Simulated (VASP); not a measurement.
A convergence study with VASP on TaC (rock salt): one setting is varied, all else stays as given below, so the limit is that of these other settings.

```yaml
crystal:
  lattice:
    - [0.00000, 2.23000, 2.23000]
    - [2.23000, 0.00000, 2.23000]
    - [2.23000, 2.23000, 0.00000]
  atoms:
    - { symbol: Ta, position: [0.00000, 0.00000, 0.00000] }
    - { symbol: C, position: [0.50000, 0.50000, 0.50000] }
```

The numbers are results of PBE GGA, VASP's PBE PAW potentials (set 64) (plane waves; VASP), not measurements. The tightest run used: 700 eV cut-off, 20×20×20 Monkhorst-Pack mesh, first-order Methfessel-Paxton smearing of 0.10 eV, potentials Ta_pv C.

Task: The settings run are 1×1×1 mesh; 2×2×2 mesh; 3×3×3 mesh; 4×4×4 mesh; 5×5×5 mesh; 6×6×6 mesh; 7×7×7 mesh; 8×8×8 mesh; 9×9×9 mesh; 10×10×10 mesh; 11×11×11 mesh; 12×12×12 mesh; 13×13×13 mesh; 14×14×14 mesh; 15×15×15 mesh; 16×16×16 mesh; 17×17×17 mesh; 18×18×18 mesh; 19×19×19 mesh; 20×20×20 mesh. From which on does the energy per atom stay within 0.002 eV/atom of the tightest run?

Result: From 18×18×18 mesh on: it is off by 0.0006 there and by no more than 0.002 in any finer run, while 17×17×17 mesh is off by 0.0021.
```json
[
 {"setting": "1×1×1 mesh", "E (eV/atom)": "-0.6189", "pressure (GPa)": "119.58", "irreducible k-points": "1", "difference judged (eV/atom)": "10.4825"},
 {"setting": "2×2×2 mesh", "E (eV/atom)": "-10.9324", "pressure (GPa)": "8.58", "irreducible k-points": "2", "difference judged (eV/atom)": "0.1691"},
 {"setting": "3×3×3 mesh", "E (eV/atom)": "-10.8675", "pressure (GPa)": "8.35", "irreducible k-points": "4", "difference judged (eV/atom)": "0.2340"},
 {"setting": "4×4×4 mesh", "E (eV/atom)": "-11.0568", "pressure (GPa)": "5.00", "irreducible k-points": "10", "difference judged (eV/atom)": "0.0447"},
 {"setting": "5×5×5 mesh", "E (eV/atom)": "-11.1139", "pressure (GPa)": "3.94", "irreducible k-points": "10", "difference judged (eV/atom)": "0.0125"},
 {"setting": "6×6×6 mesh", "E (eV/atom)": "-11.1191", "pressure (GPa)": "3.77", "irreducible k-points": "28", "difference judged (eV/atom)": "0.0176"},
 {"setting": "7×7×7 mesh", "E (eV/atom)": "-11.1028", "pressure (GPa)": "3.97", "irreducible k-points": "20", "difference judged (eV/atom)": "0.0014"},
 {"setting": "8×8×8 mesh", "E (eV/atom)": "-11.0953", "pressure (GPa)": "4.20", "irreducible k-points": "60", "difference judged (eV/atom)": "0.0062"},
 {"setting": "9×9×9 mesh", "E (eV/atom)": "-11.0948", "pressure (GPa)": "4.27", "irreducible k-points": "35", "difference judged (eV/atom)": "0.0066"},
 {"setting": "10×10×10 mesh", "E (eV/atom)": "-11.0961", "pressure (GPa)": "4.12", "irreducible k-points": "110", "difference judged (eV/atom)": "0.0053"},
 {"setting": "11×11×11 mesh", "E (eV/atom)": "-11.1004", "pressure (GPa)": "4.05", "irreducible k-points": "56", "difference judged (eV/atom)": "0.0011"},
 {"setting": "12×12×12 mesh", "E (eV/atom)": "-11.1039", "pressure (GPa)": "3.98", "irreducible k-points": "182", "difference judged (eV/atom)": "0.0024"},
 {"setting": "13×13×13 mesh", "E (eV/atom)": "-11.1038", "pressure (GPa)": "4.01", "irreducible k-points": "84", "difference judged (eV/atom)": "0.0023"},
 {"setting": "14×14×14 mesh", "E (eV/atom)": "-11.1005", "pressure (GPa)": "4.06", "irreducible k-points": "280", "difference judged (eV/atom)": "0.0009"},
 {"setting": "15×15×15 mesh", "E (eV/atom)": "-11.0983", "pressure (GPa)": "4.11", "irreducible k-points": "120", "difference judged (eV/atom)": "0.0031"},
 {"setting": "16×16×16 mesh", "E (eV/atom)": "-11.0990", "pressure (GPa)": "4.08", "irreducible k-points": "408", "difference judged (eV/atom)": "0.0025"},
 {"setting": "17×17×17 mesh", "E (eV/atom)": "-11.0994", "pressure (GPa)": "4.07", "irreducible k-points": "165", "difference judged (eV/atom)": "0.0021"},
 {"setting": "18×18×18 mesh", "E (eV/atom)": "-11.1020", "pressure (GPa)": "4.01", "irreducible k-points": "570", "difference judged (eV/atom)": "0.0006"},
 {"setting": "19×19×19 mesh", "E (eV/atom)": "-11.1021", "pressure (GPa)": "4.03", "irreducible k-points": "220", "difference judged (eV/atom)": "0.0006"},
 {"setting": "20×20×20 mesh", "E (eV/atom)": "-11.1015", "pressure (GPa)": "4.04", "irreducible k-points": "770", "difference judged (eV/atom)": "0.0000"}
]
```

VASP warned of too few bands at 3×3×3 mesh.

The compound is TaC in the rock salt structure. The cell was not relaxed at this level. The electron count is odd and the run is not spin-polarised, which forces a metal.
